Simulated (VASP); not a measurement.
# Si (P6_3/mmc) in VASP: a series of runs, part 2 of 3

VASP 6.6.1. The steps go on from the part before.

### Step 3. Single point, PBEsol (functional pbesol, volume scaled by 1.04)

Contents of INCAR:

```
PREC     = Accurate       # precision mode
ENCUT    = 520            # plane-wave cutoff, eV
EDIFF    = 1E-6           # SCF threshold, eV
ISMEAR   = -1             # smearing method
SIGMA    = 0.05           # smearing width, eV
LREAL    = F              # projectors in reciprocal space
LASPH    = T              # aspherical terms in the spheres
NELM     = 80             # most SCF steps
ALGO     = Normal         # electronic algorithm
ISIF     = 2              # what is computed and relaxed
LWAVE    = F              # write WAVECAR
LCHARG   = F              # write CHGCAR
GGA      = PS             # functional
NBANDS   = 11             # bands
```

Contents of KPOINTS:

```
regular mesh
0
Gamma
  15 15 8
```

Contents of POSCAR:

```
Si
1.0
    2.7249406484      0.0000000000      0.0000000000
   -1.3624703242      2.3598678253      0.0000000000
    0.0000000000      0.0000000000      4.6327345904
Si
2
Direct
    0.3333333333      0.6666666667      0.2500000000
    0.6666666667      0.3333333333      0.7500000000
```

Potentials or basis: VASP PAW PBE potentials, release 64 (Si).

Launch:

```console
> cat potpaw_PBE.64/Si/POTCAR > POTCAR
> mpirun -np 1 vasp_std > vasp.out
```

OUTCAR:

```text
PREC = Accurate
   ENCUT = 520
   EDIFF = 1E-6
   ISMEAR = -1
   LREAL = F
   LASPH = T
   NELM = 80
   ISIF = 2
   GGA = PS

 ion  position               nearest neighbor table
   1  0.333  0.667  0.250-   2 2.80   2 2.80   2 2.80   2 2.80   2 2.80   2 2.80
   2  0.667  0.333  0.750-   1 2.80   1 2.80   1 2.80   1 2.80   1 2.80   1 2.80

  LATTYP: Found a hexagonal cell.
 ALAT       =     2.7249406484
 C/A-ratio  =     1.7001231176

  Lattice vectors:

 A1 = (   2.7249406484,   0.0000000000,   0.0000000000)
 A2 = (  -1.3624703242,   2.3598678253,   0.0000000000)
 A3 = (   0.0000000000,   0.0000000000,   4.6327345904)

Analysis of symmetry for initial positions (statically):
=====================================================================
 Subroutine PRICEL returns:
 Original cell was already a primitive cell.

 Routine SETGRP: Setting up the symmetry group for a
 hexagonal supercell.

 Subroutine GETGRP returns: Found 24 space group operations
 (whereof 12 operations were pure point group operations)
 out of a pool of 24 trial point group operations.

The static configuration has the point symmetry D_3d.
[... 172 lines left out ...]
      2       1.6635      2.00000
      3       2.8048      2.00000
      4      18.2967      0.00000
      5      18.2967      0.00000
      6      19.6698      0.00000
      7      19.6698      0.00000
      8      19.6741      0.00000
      9      20.4787      0.00000
     10      22.6292      0.00000
     11      23.1946      0.00000
[... 309 lines left out ...]
 k-point    24 :       0.4000    0.2000    0.0000
  band No.  band energies     occupation
      1       2.4290      2.00000
      2       3.0428      2.00000
      3       7.7712      2.00000
      4       8.5292      2.00000
      5       8.8160      2.00000
      6       8.9694      2.00000
      7      10.3923      0.00001
      8      13.3842      0.00000
      9      15.3072      0.00000
     10      22.1381      0.00000
     11      25.6326      0.00000

 [... further k-points ...]

------------------------ aborting loop because EDIFF is reached ----------------------------------------

  FORCE on cell =-STRESS in cart. coord.  units (eV):
  Direction    XX          YY          ZZ          XY          YZ          ZX
  --------------------------------------------------------------------------------------
  -------------------------------------------------------------------------------------
  Total       -1.0320177     -1.0320177     -0.9174848     -0.0000000     -0.0000000     -0.0000000
  in kB      -55.5028867    -55.5028867    -49.3431999     -0.0000000     -0.0000000     -0.0000000
  external PRESSURE =     -53.4496577 kB  Pullay stress =       0.0000000 kB

 VOLUME and BASIS-vectors are now :
 -----------------------------------------------------------------------------
  energy-cutoff  :      520.00
  volume of cell :       29.79
      direct lattice vectors                 reciprocal lattice vectors
     2.724940648  0.000000000  0.000000000     0.366980470  0.211876273  0.000000000
    -1.362470324  2.359867825  0.000000000     0.000000000  0.423752546  0.000000000
     0.000000000  0.000000000  4.632734590     0.000000000  0.000000000  0.215855232

 POSITION                                       TOTAL-FORCE (eV/Angst)
 -----------------------------------------------------------------------------------
     -0.00000      1.57325      1.15818        -0.000000      0.000000      0.000000
      1.36247      0.78662      3.47455         0.000000     -0.000000      0.000000
 -----------------------------------------------------------------------------------
    total drift:                               -0.000000      0.000000      0.000000

  FREE ENERGIE OF THE ION-ELECTRON SYSTEM (eV)
  ---------------------------------------------------
  free  energy   TOTEN  =       -10.7182128979 eV

  energy  without entropy=      -10.7108222170  energy(sigma->0) =      -10.71451756
```

OSZICAR:

```text
N       E                     dE             d eps       ncg     rms          rms(c)
DAV:   1     0.460771652758E+01    0.46077E+01   -0.34578E+03  2970   0.614E+02
DAV:   2    -0.103737265857E+02   -0.14981E+02   -0.14383E+02  3879   0.829E+01
DAV:   3    -0.107657285161E+02   -0.39200E+00   -0.38914E+00  3862   0.111E+01
DAV:   4    -0.107671386994E+02   -0.14102E-02   -0.14099E-02  3651   0.857E-01
DAV:   5    -0.107671443465E+02   -0.56471E-05   -0.56483E-05  3721   0.487E-02    0.370E+00
DAV:   6    -0.107354160116E+02    0.31728E-01   -0.10175E-02  3347   0.454E-01    0.203E+00
DAV:   7    -0.107183230452E+02    0.17093E-01   -0.18343E-02  3308   0.605E-01    0.139E-01
DAV:   8    -0.107182128222E+02    0.11022E-03   -0.20875E-04  4218   0.959E-02    0.214E-02
DAV:   9    -0.107182128979E+02   -0.75720E-07   -0.19077E-06  3490   0.818E-03
   1 F= -.10718213E+02 E0= -.10714518E+02  d E =-.739068E-02
```

stdout:

```text
POSCAR found type information on POSCAR Si
 POSCAR found :  1 types and       2 ions
 scaLAPACK will be used
 -----------------------------------------------------------------------------
|                                                                             |
|                                                                             |
|     You enforced a specific xc type in the INCAR file but a different       |
|     I HOPE YOU KNOW WHAT YOU ARE DOING!                                     |
|                                                                             |
 -----------------------------------------------------------------------------

 LDA part: xc-table for (Slater+PW92), standard interpolation
 POSCAR, INCAR and KPOINTS ok, starting setup
 FFT: planning ... GRIDC
 FFT: planning ... GRID_SOFT
 FFT: planning ... GRID
 WAVECAR not read
 entering main loop
```

Run time: 42 s. Hardware: 1 thread of Intel Xeon 8259CL, shared host; peak memory 0.16 GiB.

Results:

* Free energy: -10.7182 eV
* Pressure: -5.3 GPa
* Band gap on the k mesh: zero (band 4 reaches 18.30 eV, above the bottom of band 5 at 6.29 eV)

Stress tensor (GPa, compression positive):
```
-5.55  0.00  0.00
 0.00 -5.55  0.00
 0.00  0.00 -4.93
```

Caveat: the cell differs from its parent crystal (functional pbesol, volume scaled by 1.04); the PAW data sets were made with another functional, which shifts forces and pressure a little.

### Step 4. Single point, PBE

This run uses another cell than the first one, of 14.38 Å³/atom, 1.004 times its volume.

Contents of INCAR:

```
SYSTEM = Si
  PREC = Accurate
  ENCUT = 520
  EDIFF = 1E-6
  ISMEAR = -1
  SIGMA = 0.05
  LREAL = .False.
  LASPH = .True.
  NELM = 80
  ALGO = Normal
  ISIF = 2
  LWAVE = .False.
  LCHARG = .False.
  GGA = PE
  NBANDS = 11
```

Contents of KPOINTS:

```
regular mesh
0
Gamma
  19 19 10
  0 0 0
```

Contents of POSCAR:

```
Si
1.0
    2.6999333906      0.0000000000      0.0000000000
   -1.3499666953      2.3382109048      0.0000000000
    0.0000000000      0.0000000000      4.5553866974
Si
2
Direct
    0.3333333333      0.6666666667      0.2500000000
    0.6666666667      0.3333333333      0.7500000000
```

Potentials or basis: VASP PAW PBE potentials, release 64 (Si).

Launch:

```console
> cat potpaw_PBE.64/Si/POTCAR > POTCAR
> mpirun -np 1 vasp_std > vasp.out
```

OUTCAR:

```text
SYSTEM = Si
   PREC = Accurate
   ENCUT = 520
   EDIFF = 1E-6
   ISMEAR = -1
   LREAL = .False.
   LASPH = .True.
   NELM = 80
   ISIF = 2
   GGA = PE

 ion  position               nearest neighbor table
   1  0.333  0.667  0.250-   2 2.76   2 2.76   2 2.76   2 2.76   2 2.76   2 2.76
   2  0.667  0.333  0.750-   1 2.76   1 2.76   1 2.76   1 2.76   1 2.76   1 2.76

  LATTYP: Found a hexagonal cell.
 ALAT       =     2.6999333906
 C/A-ratio  =     1.6872218823

  Lattice vectors:

 A1 = (   2.6999333906,   0.0000000000,   0.0000000000)
 A2 = (  -1.3499666953,   2.3382109048,   0.0000000000)
 A3 = (   0.0000000000,   0.0000000000,   4.5553866974)

Analysis of symmetry for initial positions (statically):
=====================================================================
 Subroutine PRICEL returns:
 Original cell was already a primitive cell.

 Routine SETGRP: Setting up the symmetry group for a
 hexagonal supercell.

 Subroutine GETGRP returns: Found 24 space group operations
 (whereof 12 operations were pure point group operations)
 out of a pool of 24 trial point group operations.

The static configuration has the point symmetry D_3d.
 The point group associated with its full space group is D_6h.

Analysis of symmetry for dynamics (positions and initial velocities):
=====================================================================
 Subroutine PRICEL returns:
 Original cell was already a primitive cell.

 Routine SETGRP: Setting up the symmetry group for a
 hexagonal supercell.

 Subroutine GETGRP returns: Found 24 space group operations
 (whereof 12 operations were pure point group operations)
 out of a pool of 24 trial point group operations.

The dynamic configuration has the point symmetry D_3d.
 The point group associated with its full space group is D_6h.

 Subroutine INISYM returns: Found 24 space group operations
 (whereof 12 operations are pure point group operations),
 and found     1 'primitive' translations

[... 120 lines left out ...]
   LHFCALC =     F    Hartree Fock is set to
   AEXX    =    0.0000 exact exchange contribution
   IVDW    =     0    specifies the selected vdW correction
   LEPSILON=     F    determine dielectric tensor
   LRPA    =     F    only Hartree local field effects (RPA)
 non-spin polarized calculation
  energy-cutoff  :      520.00
  volume of cell :       28.76
 maximum number of plane-waves:       793
 NGX is ok and might be reduce to    20
   NGX =  9   NGY =  9   NGZ = 17

 number of electron       8.0000000 magnetization

 Free energy of the ion-electron system (eV)
  ---------------------------------------------------
  ext. energy  EPLUGINS =         0.00000000
  ---------------------------------------------------
  free energy    TOTEN  =        -9.83714670 eV

  energy without entropy =       -9.83071709  energy(sigma->0) =       -9.83393189

 E-fermi :  10.2181     XC(G=0): -11.2198

 val. band max:       10.2061980758   @ k =   0.2105   0.1579   0.4000
 cond. band min:      10.2239184389   @ k =   0.4211   0.0000   0.2000
 fundamental gap:      0.0177203631
 Fermi energy:        10.2181190490

 k-point     1 :       0.0000    0.0000    0.0000
  band No.  band energies     occupation
      1      -4.2623      2.00000
      2       2.1621      2.00000
      3       3.1255      2.00000
      4      18.9774      0.00000
      5      18.9774      0.00000
      6      20.3234      0.00000
      7      20.3234      0.00000
      8      20.7847      0.00000
      9      21.2359      0.00000
     10      23.3478      0.00000
     11      24.0677      0.00000
[... 309 lines left out ...]
 k-point    24 :       0.3158    0.1053    0.0000
  band No.  band energies     occupation
      1      -0.4718      2.00000
      2       5.8433      2.00000
      3       6.3648      2.00000
      4       6.7028      2.00000
      5      11.5421      0.00000
      6      12.4060      0.00000
      7      13.3949      0.00000
      8      17.1553      0.00000
      9      19.0536      0.00000
     10      19.4941      0.00000
     11      24.4205      0.00000

 [... further k-points ...]

------------------------ aborting loop because EDIFF is reached ----------------------------------------

  FORCE on cell =-STRESS in cart. coord.  units (eV):
  Direction    XX          YY          ZZ          XY          YZ          ZX
  --------------------------------------------------------------------------------------
  -------------------------------------------------------------------------------------
  Total       -0.0096801     -0.0096801     -0.0076143      0.0000000      0.0000000     -0.0000000
  in kB       -0.5392962     -0.5392962     -0.4242067      0.0000000      0.0000000     -0.0000000
  external PRESSURE =      -0.5009330 kB  Pullay stress =       0.0000000 kB

 VOLUME and BASIS-vectors are now :
 -----------------------------------------------------------------------------
  energy-cutoff  :      520.00
  volume of cell :       28.76
      direct lattice vectors                 reciprocal lattice vectors
     2.699933391  0.000000000  0.000000000     0.370379508  0.213838708  0.000000000
    -1.349966695  2.338210905  0.000000000     0.000000000  0.427677417  0.000000000
     0.000000000  0.000000000  4.555386697     0.000000000  0.000000000  0.219520332

 POSITION                                       TOTAL-FORCE (eV/Angst)
 -----------------------------------------------------------------------------------
     -0.00000      1.55881      1.13885         0.000000     -0.000000      0.000000
      1.34997      0.77940      3.41654        -0.000000      0.000000      0.000000
 -----------------------------------------------------------------------------------
    total drift:                               -0.000000      0.000000      0.000000

  FREE ENERGIE OF THE ION-ELECTRON SYSTEM (eV)
  ---------------------------------------------------
  free  energy   TOTEN  =        -9.8371466972 eV

  energy  without entropy=       -9.8307170887  energy(sigma->0) =       -9.83393189
```

stdout:

```text
POSCAR found type information on POSCAR Si
 POSCAR found :  1 types and       2 ions
 scaLAPACK will be used
 LDA part: xc-table for (Slater+PW92), standard interpolation
 POSCAR, INCAR and KPOINTS ok, starting setup
 FFT: planning ... GRIDC
 FFT: planning ... GRID_SOFT
 FFT: planning ... GRID
 WAVECAR not read
 entering main loop
```

It took 69 s on 1 thread of Intel Xeon 8259CL, shared host; peak memory 0.17 GiB.

Results:

| Item | Value |
| --- | --- |
| Free energy | -9.8371 eV |
| Pressure | -0.1 GPa |
| Band gap on the k mesh | zero (band 4 reaches 19.03 eV, above the bottom of band 5 at 6.95 eV) |

(Part 2 of 3 ends here.)
